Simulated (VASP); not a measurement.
Calculation: PBE GGA, VASP's PBE PAW potentials (set 64) (plane waves; VASP).

Input for VASP

KPOINTS:
```
Automatic mesh
0
Gamma
 7 7 7
```

File POSCAR:
```
GaAs
1.0
  0.0000000000   2.9271808651   2.9271808651
  2.9271808651   0.0000000000   2.9271808651
  2.9271808651   2.9271808651   0.0000000000
Ga As
1 1
Direct
  0.0000000000   0.0000000000   0.0000000000
  0.2500000000   0.2500000000   0.2500000000
```

### INCAR
```
# general
SYSTEM =GaAs
PREC   =Accurate
ENCUT  =400   # plane-wave cut-off (eV)
LREAL  =.FALSE.   # projection in real space or not
LASPH  =.TRUE.   # aspherical one-centre terms

# electronic loop
EDIFF  =1E-8   # SCF stop (eV)
NELM   =100
ALGO   =Normal   # blocked Davidson
LMAXMIX=4

# smearing
ISMEAR =0
SIGMA  =0.05   # width (eV)

# functional
GGA    =PE

# ions
IBRION =1   # quasi-Newton
NSW    =30
ISIF   =2
EDIFFG =-0.001

# output
LWAVE  =.FALSE.
LCHARG =.FALSE.
```

POTCAR, in this order: Ga_d As (PBE.64 set). Program: vasp_std.

What VASP printed:

OSZICAR:
```
       N       E                     dE             d eps       ncg     rms          rms(c)
DAV:   1     0.714220871227E+02    0.71422E+02   -0.81395E+03   520   0.161E+03
DAV:   2    -0.335811434689E+01   -0.74780E+02   -0.71676E+02   560   0.271E+02
DAV:   3    -0.830468761668E+01   -0.49466E+01   -0.49283E+01   680   0.672E+01
DAV:   4    -0.837993871321E+01   -0.75251E-01   -0.75229E-01   603   0.907E+00
DAV:   5    -0.838120491125E+01   -0.12662E-02   -0.12661E-02   655   0.940E-01    0.262E+00
DAV:   6    -0.825197553987E+01    0.12923E+00   -0.25782E-01   793   0.866E+00    0.156E+00
DAV:   7    -0.823873793833E+01    0.13238E-01   -0.59646E-02   636   0.180E+00    0.550E-01
DAV:   8    -0.823972108732E+01   -0.98315E-03   -0.93180E-03   595   0.129E+00    0.816E-02
DAV:   9    -0.824013798978E+01   -0.41690E-03   -0.10407E-03   639   0.466E-01    0.574E-02
DAV:  10    -0.824020853676E+01   -0.70547E-04   -0.75819E-05   628   0.858E-02    0.310E-02
DAV:  11    -0.824026848715E+01   -0.59950E-04   -0.97778E-05   550   0.805E-02    0.494E-03
DAV:  12    -0.824026890830E+01   -0.42115E-06   -0.15631E-06   615   0.176E-02    0.220E-03
DAV:  13    -0.824026944187E+01   -0.53357E-06   -0.62292E-07   590   0.644E-03    0.537E-04
DAV:  14    -0.824026943627E+01    0.55993E-08   -0.17151E-08   459   0.170E-03
   1 F= -.82402694E+01 E0= -.82401570E+01  d E =-.824027E+01
```

OUTCAR:
```
------------------------ aborting loop because EDIFF is reached ----------------------------------------
  FORCE on cell =-STRESS in cart. coord.  units (eV):
  Direction    XX          YY          ZZ          XY          YZ          ZX
  --------------------------------------------------------------------------------------
  Total       -0.9301699     -0.9301699     -0.9301699      0.0000000      0.0000000     -0.0000000
  in kB      -29.7094227    -29.7094227    -29.7094227      0.0000000      0.0000000     -0.0000000
  external PRESSURE =     -29.7094227 kB  Pullay stress =       0.0000000 kB
  volume of cell :       50.16
      direct lattice vectors                 reciprocal lattice vectors
     0.000000000  2.927180865  2.927180865    -0.170812814  0.170812814  0.170812814
     2.927180865  0.000000000  2.927180865     0.170812814 -0.170812814  0.170812814
     2.927180865  2.927180865  0.000000000     0.170812814  0.170812814 -0.170812814
  FREE ENERGIE OF THE ION-ELECTRON SYSTEM (eV)
  ---------------------------------------------------
  free  energy   TOTEN  =        -8.2402694363 eV

  energy  without entropy=       -8.2400445641  energy(sigma->0) =       -8.24015700

 reached required accuracy - stopping structural energy minimisation
```
(Selected blocks of OUTCAR.)

The compound is GaAs in the zinc blende structure. This cell is one point of a volume scan, at 1.06 of the reference volume.
